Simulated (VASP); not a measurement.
Level of theory: r2SCAN meta-GGA, VASP's PBE PAW potentials (set 64) (plane waves; VASP).

VASP input:

File POSCAR:
```
Fe3Si
1
    0.0000000000     2.8138805133     2.8138805133
    2.8138805133    -0.0000000000     2.8138805133
    2.8138805133     2.8138805133    -0.0000000000
Fe Si
3 1
Direct
  0.7500000000   0.7500000000   0.7500000000
  0.2500000000   0.2500000000   0.2500000000
  0.5000000000   0.5000000000   0.5000000000
  1.0000000000   1.0000000000   0.0000000000
```

**INCAR**
```
! general
SYSTEM =Fe3Si
PREC   =Accurate
ENCUT  =400
LREAL  =F
LASPH  =T

! electronic loop
EDIFF  =1E-6   ! SCF stop (eV)
NELM   =100
ALGO   =Normal
LMAXMIX=4
LMIXTAU=T

! smearing
ISMEAR =1   ! Methfessel-Paxton
SIGMA  =0.1

! functional
METAGGA=R2SCAN

! spin
ISPIN  =2   ! spin-polarised

! ions
IBRION =2   ! conjugate gradients
NSW    =60
ISIF   =3   ! ions, shape and volume
EDIFFG =-0.02   ! ionic stop

! output
LWAVE  =F
LCHARG =F
LORBIT =10
```

**KPOINTS**
```
Regular mesh
0
Gamma
 9 9 9
```

POTCAR, in this order: Fe Si (PBE.64 set). Program: vasp_std. The INCAR's line for the spin-polarised start is left out here.

The resulting files:

File OUTCAR:
```
 ion  position               nearest neighbor table
   1  0.750  0.750  0.750-   3 2.44   4 2.44   3 2.44   3 2.44   3 2.44   4 2.44   4 2.44   4 2.44
                             2 2.81   2 2.81   2 2.81   2 2.81   2 2.81   2 2.81
   2  0.250  0.250  0.250-   3 2.44   4 2.44   4 2.44   4 2.44   4 2.44   3 2.44   3 2.44   3 2.44
                             1 2.81   1 2.81   1 2.81   1 2.81   1 2.81   1 2.81
   3  0.500  0.500  0.500-   1 2.44   2 2.44   2 2.44   2 2.44   2 2.44   1 2.44   1 2.44   1 2.44
                             4 2.81   4 2.81   4 2.81   4 2.81   4 2.81   4 2.81
   4  0.000  0.000  0.000-   1 2.44   2 2.44   1 2.44   1 2.44   1 2.44   2 2.44   2 2.44   2 2.44
                             3 2.81   3 2.81   3 2.81   3 2.81   3 2.81   3 2.81
  LATTYP: Found a face centered cubic cell.
 ALAT       =     5.6277610266
 Subroutine PRICEL returns:
 Original cell was already a primitive cell.
 Subroutine GETGRP returns: Found 48 space group operations
The static configuration has the point symmetry O_h .
The dynamic configuration has the point symmetry O_h .
The overall configuration has the point symmetry O_h .
 Subroutine INISYM returns: Found 48 space group operations
 Subroutine IBZKPT returns following result:
 Found     35 irreducible k-points:

 Following reciprocal coordinates:
            Coordinates               Weight
  0.000000  0.000000  0.000000      1.000000
  0.111111  0.000000  0.000000      8.000000
  0.222222  0.000000  0.000000      8.000000
  0.333333  0.000000  0.000000      8.000000
  0.444444  0.000000  0.000000      8.000000
  0.111111  0.111111  0.000000      6.000000
  0.222222  0.111111  0.000000     24.000000
  0.333333  0.111111  0.000000     24.000000
  0.444444  0.111111  0.000000     24.000000
 -0.444444  0.111111  0.000000     24.000000
 -0.333333  0.111111  0.000000     24.000000
 -0.222222  0.111111  0.000000     24.000000
 -0.111111  0.111111  0.000000     12.000000
  0.222222  0.222222  0.000000      6.000000
  0.333333  0.222222  0.000000     24.000000
  0.444444  0.222222  0.000000     24.000000
 -0.444444  0.222222  0.000000     24.000000
 -0.333333  0.222222  0.000000     24.000000
 -0.222222  0.222222  0.000000     12.000000
  0.333333  0.333333  0.000000      6.000000
  0.444444  0.333333  0.000000     24.000000
 -0.444444  0.333333  0.000000     24.000000
 -0.333333  0.333333  0.000000     12.000000
  0.444444  0.444444  0.000000      6.000000
 -0.444444  0.444444  0.000000     12.000000
  0.333333  0.222222  0.111111     24.000000
  0.444444  0.222222  0.111111     48.000000
 -0.444444  0.222222  0.111111     48.000000
  0.444444  0.333333  0.111111     24.000000
 -0.444444  0.333333  0.111111     48.000000
 -0.333333  0.333333  0.111111     48.000000
 -0.222222  0.333333  0.111111     24.000000
 -0.444444  0.444444  0.111111     24.000000
 -0.333333  0.444444  0.111111     24.000000
 -0.333333  0.444444  0.222222     24.000000
   k-points           NKPTS =     35   k-points in BZ     NKDIM =     35   number of bands    NBANDS=     21
   number of dos      NEDOS =    301   number of ions     NIONS =      4
   total plane-waves  NPLWV =  21952
   dimension x,y,z NGX =    28 NGY =   28 NGZ =   28
   dimension x,y,z NGXF=    56 NGYF=   56 NGZF=   56
   ions per type =               3   1
   PREC   = accura    normal or accurate (medium, high low for compatibility)
   ISTART =      0    job   : 0-new  1-cont  2-samecut
   ICHARG =      2    charge: 1-file 2-atom 10-const
   ISPIN  =      2    spin polarized calculation?
   LNONCOLLINEAR =      F non collinear calculations
   LSORBIT =      F    spin-orbit coupling
   INIWAV =      1    electr: 0-lowe 1-rand  2-diag
   ENCUT  =  400.0 eV  29.40 Ry    5.42 a.u.   6.49  6.49  6.49*2*pi/ulx,y,z
   NELM   =    100;   NELMIN=  2; NELMDL= -5     # of ELM steps
   EDIFF  = 0.1E-05   stopping-criterion for ELM
   LREAL  =      F    real-space projection
...
```

OSZICAR:
```
       N       E                     dE             d eps       ncg     rms          rms(c)
DAV:   1     0.149384989785E+03    0.14938E+03   -0.10598E+04  2940   0.136E+03
DAV:   2    -0.483540833834E+02   -0.19774E+03   -0.18815E+03  2945   0.321E+02
DAV:   3    -0.584976494909E+02   -0.10144E+02   -0.93758E+01  3346   0.941E+01
DAV:   4    -0.588357912474E+02   -0.33814E+00   -0.33320E+00  3735   0.158E+01
DAV:   5    -0.588461283859E+02   -0.10337E-01   -0.10329E-01  3653   0.238E+00    0.240E+01
DAV:   6    -0.541835557801E+02    0.46626E+01   -0.62336E+01  3736   0.123E+02    0.174E+01
DAV:   7    -0.526481974986E+02    0.15354E+01   -0.92910E+00  3663   0.580E+01    0.952E+00
DAV:   8    -0.528255324429E+02   -0.17733E+00   -0.16339E+00  4293   0.293E+01    0.698E+00
DAV:   9    -0.527056861247E+02    0.11985E+00   -0.66359E-01  4339   0.230E+01    0.339E+00
DAV:  10    -0.526747818809E+02    0.30904E-01   -0.99773E-02  4374   0.694E+00    0.120E+00
DAV:  11    -0.526794635579E+02   -0.46817E-02   -0.22557E-02  3691   0.236E+00    0.726E-01
DAV:  12    -0.526806191473E+02   -0.11556E-02   -0.22241E-03  4257   0.619E-01    0.564E-01
DAV:  13    -0.526811857572E+02   -0.56661E-03   -0.26994E-03  4542   0.136E+00    0.208E-01
DAV:  14    -0.526812764807E+02   -0.90723E-04   -0.96865E-04  4528   0.492E-01    0.738E-02
DAV:  15    -0.526812774697E+02   -0.98901E-06   -0.13588E-04  3839   0.280E-01    0.232E-02
DAV:  16    -0.526812816759E+02   -0.42062E-05   -0.17283E-05  3882   0.491E-02    0.791E-03
DAV:  17    -0.526812811959E+02    0.47995E-06   -0.93215E-07  1997   0.135E-02
   1 F= -.52681281E+02 E0= -.52680796E+02  d E =-.526813E+02  mag=     6.7063
```

**OUTCAR**
```
------------------------ aborting loop because EDIFF is reached ----------------------------------------
  FORCE on cell =-STRESS in cart. coord.  units (eV):
  Direction    XX          YY          ZZ          XY          YZ          ZX
  --------------------------------------------------------------------------------------
  Total       -0.0006606     -0.0006606     -0.0006606      0.0000000     -0.0000000     -0.0000000
  in kB       -0.0237536     -0.0237536     -0.0237536      0.0000000     -0.0000000     -0.0000000
  external PRESSURE =      -0.0237536 kB  Pullay stress =       0.0000000 kB
  volume of cell :       44.56
      direct lattice vectors                 reciprocal lattice vectors
     0.000000000  2.813880513  2.813880513    -0.177690559  0.177690559  0.177690559
     2.813880513  0.000000000  2.813880513     0.177690559 -0.177690559  0.177690559
     2.813880513  2.813880513  0.000000000     0.177690559  0.177690559 -0.177690559
 POSITION                                       TOTAL-FORCE (eV/Angst)
 -----------------------------------------------------------------------------------
      4.22082      4.22082      4.22082         0.000000      0.000000      0.000000
      1.40694      1.40694      1.40694        -0.000000     -0.000000     -0.000000
      2.81388      2.81388      2.81388        -0.000000      0.000000      0.000000
      0.00000      0.00000      0.00000        -0.000000      0.000000      0.000000
 -----------------------------------------------------------------------------------
    total drift:                                0.000000      0.000000      0.000000
  FREE ENERGIE OF THE ION-ELECTRON SYSTEM (eV)
  ---------------------------------------------------
  free  energy   TOTEN  =       -52.6812811959 eV

  energy  without entropy=      -52.6798243223  energy(sigma->0) =      -52.68079557

 total charge

# of ion       s       p       d       tot
------------------------------------------
    1        0.455   0.609   6.375   7.439
    2        0.455   0.609   6.375   7.439
    3        0.476   0.585   6.265   7.326
    4        0.699   0.912   0.000   1.611
--------------------------------------------------
tot          2.085   2.716  19.015  23.816

 magnetization (x)

# of ion       s       p       d       tot
------------------------------------------
    1        0.005  -0.041   2.204   2.168
    2        0.005  -0.041   2.204   2.168
    3       -0.009  -0.048   2.677   2.619
    4        0.000  -0.064   0.000  -0.063
--------------------------------------------------
tot          0.002  -0.194   7.084   6.892

 reached required accuracy - stopping structural energy minimisation
```
(Selected blocks of OUTCAR.)

### OUTCAR
```
 val. band max:        8.0828850408   @ k =  -0.3333   0.2222   0.0000

 cond. band min:       8.0962038755   @ k =  -0.3333   0.3333   0.0000


 Fermi energy:         8.0952341921

 spin component 1

 k-point     1 :       0.0000    0.0000    0.0000
  band No.  band energies     occupation
      1      -4.0072      1.00000
      2       2.8441      1.00000
      3       2.8442      1.00000
      4       3.0457      1.00000
      5       3.0457      1.00000
      6       3.0457      1.00000
      7       4.4364      1.00000
      8       4.4365      1.00000
      9       4.4365      1.00000
     10       6.1059      1.00000
     11       6.1059      1.00000
     12       6.4734      1.00000
     13       6.4734      1.00000
     14       6.4734      1.00000
     15       6.7134      1.00000
     16       6.7134      1.00000
     17      11.9926      0.00000
     18      11.9926      0.00000
     19      11.9927      0.00000
     20      12.1182      0.00000
     21      13.4560      0.00000

 k-point     2 :       0.1111    0.0000    0.0000
  band No.  band energies     occupation
      1      -3.8308      1.00000
      2       2.7041      1.00000
      3       2.7042      1.00000
      4       2.9037      1.00000
      5       3.3103      1.00000
      6       3.3103      1.00000
      7       4.4142      1.00000
      8       4.4178      1.00000
      9       4.4179      1.00000
     10       6.0844      1.00000
     11       6.0844      1.00000
     12       6.2725      1.00000
     13       6.3217      1.00000
     14       6.3217      1.00000
     15       6.7692      1.00000
     16       6.7692      1.00000
     17      10.8301      0.00000
     18      11.8032      0.00000
     19      11.8032      0.00000
     20      12.4749      0.00000
     21      13.6323      0.00000

 k-point     3 :       0.2222    0.0000    0.0000
  band No.  band energies     occupation
      1      -3.3214      1.00000
...
```

The run has a spin-polarised start.

The structure comes from a computed database's Fe3Si entry (Fm-3m); how it stands against other phases isn't given here. The cell is relaxed at this level. The start is the result of an earlier pass.
